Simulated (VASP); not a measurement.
A convergence study with VASP on InSb (zinc blende): a few settings are varied, all else stays as given below, so the limit is that of these other settings. The cell's lengths are 1 % over those of the tabulated start and one atom is moved, so it is off equilibrium.

```yaml
crystal:
  lattice:
    - [0.00000, 3.27240, 3.27240]
    - [3.27240, 0.00000, 3.27240]
    - [3.27240, 3.27240, 0.00000]
  atoms:
    - { symbol: In, position: [0.00000, 0.00000, 0.00000] }
    - { symbol: Sb, position: [0.24074, 0.25926, 0.25926] }
```

Calculation: LDA (Ceperley-Alder, Perdew-Zunger), VASP's LDA PAW potentials (set 64) (plane waves; VASP). The last row used: 900 eV cut-off, 6×6×6 Γ-centred mesh, Gaussian smearing of 0.050 eV, potentials In_d Sb_d_GW.

Unless said otherwise, spin-orbit coupling is left out, though it shifts the bands of the heavy elements here. Gaps are read on the run's mesh, which can miss a band edge. The small gap here isn't that of ideal InSb, which LDA makes gapless: the moved atom lowers the symmetry and splits the p-like states that meet at Γ. Energies of different potentials or hybrids have different zeros.

| setting | E (eV/atom) | pressure (GPa) | gap on the mesh (eV) | plane waves |
|---|---|---|---|---|
| ENCUT = 520, POTCAR In_d Sb | -4.0832 | -1.66 | 0.114 | 1917 |
| ENCUT = 700, POTCAR In_d Sb | -4.0833 | -1.64 | 0.114 | 2966 |
| ENCUT = 900, POTCAR In_d Sb | -4.0832 | -1.64 | 0.114 | 4315 |
| ENCUT = 300, POTCAR In Sb | -4.0805 | -1.36 | 0.116 | 869 |
| ENCUT = 400, POTCAR In Sb | -4.0807 | -1.36 | 0.116 | 1303 |
| ENCUT = 520, POTCAR In Sb | -4.0807 | -1.36 | 0.116 | 1917 |
| ENCUT = 700, POTCAR In Sb | -4.0808 | -1.36 | 0.116 | 2966 |
| ENCUT = 900, POTCAR In Sb | -4.0808 | -1.36 | 0.116 | 4315 |
| ENCUT = 300, POTCAR In_d Sb_GW | -4.0876 | -1.89 | 0.114 | 869 |
| ENCUT = 400, POTCAR In_d Sb_GW | -4.0879 | -1.72 | 0.114 | 1303 |
| ENCUT = 520, POTCAR In_d Sb_GW | -4.0879 | -1.70 | 0.114 | 1917 |
| ENCUT = 700, POTCAR In_d Sb_GW | -4.0880 | -1.68 | 0.114 | 2966 |
| ENCUT = 900, POTCAR In_d Sb_GW | -4.0879 | -1.68 | 0.114 | 4315 |
| ENCUT = 300, POTCAR In_d Sb_d_GW | -4.0729 | -2.23 | 0.112 | 869 |
| ENCUT = 400, POTCAR In_d Sb_d_GW | -4.0857 | -1.83 | 0.112 | 1303 |
| ENCUT = 520, POTCAR In_d Sb_d_GW | -4.0862 | -1.70 | 0.112 | 1917 |
| ENCUT = 700, POTCAR In_d Sb_d_GW | -4.0863 | -1.67 | 0.112 | 2966 |
| ENCUT = 900, POTCAR In_d Sb_d_GW | -4.0860 | -1.66 | 0.112 | 4315 |

Left out are rungs that failed or repeat a setting and relaxations that didn't move; long series are thinned to 24 rows.

The compound is InSb in the zinc blende structure. The cell was not relaxed at this level, it is distorted from the ideal structure.
